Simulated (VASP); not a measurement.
Input:

```
CELL_PARAMETERS angstrom
      0.00000     3.27815     3.27815
      3.27815     0.00000     3.27815
      3.27815     3.27815     0.00000
ATOMIC_POSITIONS crystal
  K  0.00000 0.00000 0.00000
  Br 0.50000 0.50000 0.50000
```

These are PBEsol GGA, VASP's PBE PAW potentials (set 64) (plane waves; VASP) values and carry that method's errors. Settings: 480 eV cut-off, 6×6×6 Γ-centred mesh, Gaussian smearing of 0.050 eV, potentials K_sv Br.

Each row applies one change to this cell, which was relaxed at other settings and keeps the small stress of the first row; at a fixed cut-off the stress holds a Pulay part, so it need not integrate to ΔE exactly. Stress is in GPa, positive when the cell is compressed; gaps are those on the k-mesh, and 0.00 means metallic.

```json
[
 {"change": "none", "ΔE (meV/atom)": "0.0", "σxx": "0.00", "σyy": "0.00", "σzz": "0.00", "largest shear component, with its sign (GPa)": "0.00", "gap (eV)": "4.33"},
 {"change": "isotropic strain of +2.0 %", "ΔE (meV/atom)": "5.3", "σxx": "-0.79", "σyy": "-0.79", "σzz": "-0.79", "largest shear component, with its sign (GPa)": "0.00", "gap (eV)": "4.19"},
 {"change": "shear strain γ_xy = +0.5 %", "ΔE (meV/atom)": "0.0", "σxx": "0.00", "σyy": "0.00", "σzz": "0.00", "largest shear component, with its sign (GPa)": "-0.02", "gap (eV)": "4.32"},
 {"change": "isotropic strain of -1.0 %", "ΔE (meV/atom)": "1.7", "σxx": "0.50", "σyy": "0.50", "σzz": "0.50", "largest shear component, with its sign (GPa)": "0.00", "gap (eV)": "4.40"},
 {"change": "shear strain γ_yz = +4.0 %", "ΔE (meV/atom)": "0.9", "σxx": "-0.01", "σyy": "0.00", "σzz": "0.00", "largest shear component, with its sign (GPa)": "-0.20", "gap (eV)": "4.28"},
 {"change": "shear strain γ_xy = -3.0 %", "ΔE (meV/atom)": "0.5", "σxx": "0.00", "σyy": "0.00", "σzz": "0.00", "largest shear component, with its sign (GPa)": "0.15", "gap (eV)": "4.29"},
 {"change": "isotropic strain of -4.0 %", "ΔE (meV/atom)": "29.5", "σxx": "2.57", "σyy": "2.57", "σzz": "2.57", "largest shear component, with its sign (GPa)": "0.00", "gap (eV)": "4.66"},
 {"change": "isotropic strain of +0.5 %", "ΔE (meV/atom)": "0.3", "σxx": "-0.22", "σyy": "-0.22", "σzz": "-0.22", "largest shear component, with its sign (GPa)": "0.00", "gap (eV)": "4.29"}
]
```

Failed runs are left out, and for metals the shear rows, which the mesh's noise covers.

The compound is KBr in the rock salt structure.
